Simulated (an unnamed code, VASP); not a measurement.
**Two plane-wave programs on SrRu2**

File INCAR:

```
PREC = Accurate ; ENCUT = 600
EDIFF = 1E-6 ; ISMEAR = 0
SIGMA = 0.1 ; LREAL = False
LASPH = True ; NELM = 80
ALGO = Normal ; ISIF = 3
LWAVE = False ; LCHARG = False
GGA = PE ; IBRION = 2
NSW = 90 ; EDIFFG = -0.04
```

Contents of KPOINTS:

```
Automatic mesh
0
Gamma
  6 6 2
```

File POSCAR:

```
SrRu2
1.0
    3.5593402700      0.0000000000      0.0000000000
   -1.7796701300      3.0824790900      0.0000000000
    0.0000000000      0.0000000000      7.6297743100
Sr Ru
1 2
Direct
    0.0000000000      0.0000000000      0.5000000000
    0.3333333300      0.6666666700      0.8717106800
    0.6666666700      0.3333333300      0.1282893200
```

Input for the unnamed code:

```yaml
crystal:
  lattice:
    - [3.55934027, 0.0, 0.0]
    - [-1.77967013, 3.08247909, 0.0]
    - [0.0, 0.0, 7.62977431]
  atoms:
    - { symbol: Sr, position: [0.0, 0.0, 0.5] }
    - { symbol: Ru, position: [0.33333333, 0.66666667, 0.87171068] }
    - { symbol: Ru, position: [0.66666667, 0.33333333, 0.12828932] }
basis:
  ecutwfc: 420
kpoints:
  mp_grid: { grid: [6, 6, 2] }
hamiltonian:
  xc: pbe
scf:
  occupations: { method: gaussian, width: 0.1 }
  lower_state_search: "off"
output:
  forces: true
  stress: true
  eigenvalues: true
relax:
  adjacent_minimum: "off"
  f_tol: 0.04
  max_steps: 70
  cell: { stress_tol: 0.4 }
```

Alike in both runs: task relaxation of cell and atoms; functional PBE; k mesh 6 × 6 × 2; occupations gaussian, width 0.1 eV; no spin polarisation.

|  | VASP | unnamed code |
| --- | --- | --- |
| version | VASP 6.6.1 | unnamed code |
| potentials or method | VASP PAW PBE potentials, release 64 (Sr_sv, Ru_pv) | scalar-relativistic, plane waves, PAW |
| plane-wave cutoff (eV) | 600 | 420 |
| valence electrons in the cell | 38 | 42 |

|  | VASP | unnamed code | unnamed code less VASP |
| --- | --- | --- | --- |
| gap on the k mesh at the Fermi level, each at its own relaxed structure (eV) | none | none | - |
| relaxed volume (Å³/atom) | 18.76 | 23.95 | +5.193 |
| relaxed cell length with the largest relative difference (Å) | 2.975 | 4.031 | +1.0554 |
| energy change over the relaxation (meV/atom) | -604 | -1251 | -647.0 |

A gap of «none» marks a metal or a gap that the smearing closes. One of these differences is far larger than is usual between the two programs; its cause wasn't traced. The two sets of potentials don't hold the same shells in valence.

Caveats: the k mesh is coarse (spacing up to 0.41 Å⁻¹), so the values aren't converged; the volume moved by over 15 %.

Time and hardware:

- unnamed code: 31 s of wall time on 1 thread of an Arm Neoverse V1, started by `dft run input.yaml --threads 1 --pin off --max-ram 2048MiB --backend cpu --events-out ev --progress --plain --runs-dir out`.

Each run was timed once on a host shared with other jobs, which can slow it. The unnamed code's time covers its whole relaxation, of 15 steps. The unnamed code was a development build. These times show the scale of the cost.
